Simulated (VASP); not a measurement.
Calculation: PBEsol GGA, VASP's PBE PAW potentials (set 64) (plane waves; VASP).

Input for VASP

**INCAR**
```
SYSTEM = BeO
PREC = Accurate; ENCUT = 600; LREAL = .False.
LASPH = .True.
EDIFF = 1E-7; NELM = 100; ALGO = Normal
ISMEAR = 0; SIGMA = 0.05
GGA = PS
IBRION = 2; NSW = 40; ISIF = 3
EDIFFG = -0.01; PSTRESS = 200
LWAVE = .False.; LCHARG = .False.
```

KPOINTS:
```
Automatic mesh
0
Gamma
10 10 6
0 0 0
```

POSCAR:
```
BeO
1
    1.3475550313    -2.3340341878     0.0000000000
    1.3475550313     2.3340341878     0.0000000000
    0.0000000000    -0.0000000000     4.3750920580
Be O
2 2
Direct
  0.6666670000   0.3333330000   0.5000633700
  0.3333330000   0.6666670000   0.0000633700
  0.6666670000   0.3333330000   0.8779366300
  0.3333330000   0.6666670000   0.3779366300
```

POTCAR, in this order: Be O (PBE.64 set). Program: vasp_std.

**Question.** What will the output report for the number of irreducible k-points (NKPTS), number of bands (NBANDS), largest plane-wave count, number of space-group operations, FFT grid (NGX, NGY, NGZ)?

**Answer.** 
```yaml
number of irreducible k-points (NKPTS): 56
number of bands (NBANDS): 12
largest_plane_wave_count: 954
number_of_space_group_operations: 12
FFT grid (NGX, NGY, NGZ): 24 × 24 × 36
```

The compound is BeO in the wurtzite structure. This run relaxes it under an external pressure of 20 GPa. Symmetry was kept, so distortions that lower it aren't found.
